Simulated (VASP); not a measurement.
Computed with PBEsol GGA, VASP's PBE PAW potentials (set 64) (plane waves; VASP 6.6.1).

VASP ran on this input.

KPOINTS:
```
kpoints
0
gamma
5 5 1
```

**POSCAR**
```
SnSe2
1
    3.8124630000     0.0000000000     0.0000000000
   -1.9062310000     3.3016900000     0.0000000000
    0.0000000000     0.0000000000     9.1092110000
Sn Se
1 2
Direct
  0.0221390000   0.0205270000   0.5042010000
  0.3256210000   0.6468950000   0.6706630000
  0.6522400000   0.3325780000   0.3293370000
```

INCAR:
```
! general
SYSTEM   =  SnSe2
PREC     =  Accurate
ENCUT    =  300
LREAL    =  .FALSE.
LASPH    =  .TRUE.

! electronic loop
EDIFF    =  1E-6
NELM     =  100
ALGO     =  Normal
LMAXMIX  =  4

! smearing
ISMEAR   =  0
SIGMA    =  0.272

! functional
GGA      =  PS

! ions
ISIF     =  2

! output
LWAVE    =  .FALSE.
LCHARG   =  .FALSE.
```

POTCAR, in this order: Sn_d Se (PBE.64 set). Program: vasp_std.

The run wrote:

### OSZICAR
```
       N       E                     dE             d eps       ncg     rms          rms(c)
DAV:   1     0.163963193276E+03    0.16396E+03   -0.95706E+03   443   0.108E+03
DAV:   2     0.230524001628E+01   -0.16166E+03   -0.15956E+03   547   0.274E+02
DAV:   3    -0.127422600795E+02   -0.15048E+02   -0.14997E+02   549   0.102E+02
DAV:   4    -0.131077668882E+02   -0.36551E+00   -0.36539E+00   616   0.177E+01
DAV:   5    -0.131150212906E+02   -0.72544E-02   -0.72538E-02   604   0.228E+00    0.511E+00
DAV:   6    -0.128356366139E+02    0.27938E+00   -0.59681E-01   690   0.902E+00    0.324E+00
DAV:   7    -0.127987392826E+02    0.36897E-01   -0.19627E-01   587   0.335E+00    0.748E-01
DAV:   8    -0.127959925945E+02    0.27467E-02   -0.17979E-02   611   0.148E+00    0.258E-01
DAV:   9    -0.127961644738E+02   -0.17188E-03   -0.14354E-03   508   0.279E-01    0.744E-02
DAV:  10    -0.127962435113E+02   -0.79037E-04   -0.13100E-04   577   0.995E-02    0.313E-02
DAV:  11    -0.127962571447E+02   -0.13633E-04   -0.16257E-04   484   0.629E-02    0.138E-02
DAV:  12    -0.127962509130E+02    0.62317E-05   -0.17036E-05   619   0.223E-02    0.114E-02
DAV:  13    -0.127962454053E+02    0.55077E-05   -0.97321E-06   594   0.139E-02    0.381E-03
DAV:  14    -0.127962445478E+02    0.85747E-06   -0.13921E-06   507   0.654E-03
   1 F= -.12796245E+02 E0= -.12794851E+02  d E =-.278676E-02
```

OUTCAR:
```
------------------------ aborting loop because EDIFF is reached ----------------------------------------
  FORCE on cell =-STRESS in cart. coord.  units (eV):
  Direction    XX          YY          ZZ          XY          YZ          ZX
  --------------------------------------------------------------------------------------
  Total        0.3455080      0.7420803      1.1531298      0.0762329      0.5514978     -0.4667382
  in kB        4.8277638     10.3690451     16.1126172      1.0651973      7.7060476     -6.5217067
  external PRESSURE =      10.4364754 kB  Pullay stress =       0.0000000 kB
  volume of cell :      114.66
      direct lattice vectors                 reciprocal lattice vectors
     3.812463000  0.000000000  0.000000000     0.262297628  0.151437557  0.000000000
    -1.906231000  3.301690000  0.000000000     0.000000000  0.302875194  0.000000000
     0.000000000  0.000000000  9.109211000     0.000000000  0.000000000  0.109778992
 POSITION                                       TOTAL-FORCE (eV/Angst)
 -----------------------------------------------------------------------------------
      0.04527      0.06777      4.59287        -0.384816     -0.737518     -0.673317
      0.00829      2.13585      6.10921         0.045692      0.556533      0.724508
      1.85267      1.09807      3.00000         0.339124      0.180985     -0.051191
 -----------------------------------------------------------------------------------
    total drift:                                0.001112     -0.000166     -0.000172
  FREE ENERGIE OF THE ION-ELECTRON SYSTEM (eV)
  ---------------------------------------------------
  free  energy   TOTEN  =       -12.7962445478 eV

  energy  without entropy=      -12.7934577851  energy(sigma->0) =      -12.79485117
```
(Selected blocks of OUTCAR.)

At this cut-off the stress carries a Pulay error, which pulls relaxed volumes low. The cell holds only about 6 Å of vacuum, which is narrow for a sheet, and values per volume refer to the whole cell.

The cell is a sheet with vacuum, built from a generated structure with its atoms displaced from their ideal sites, hence the large forces.
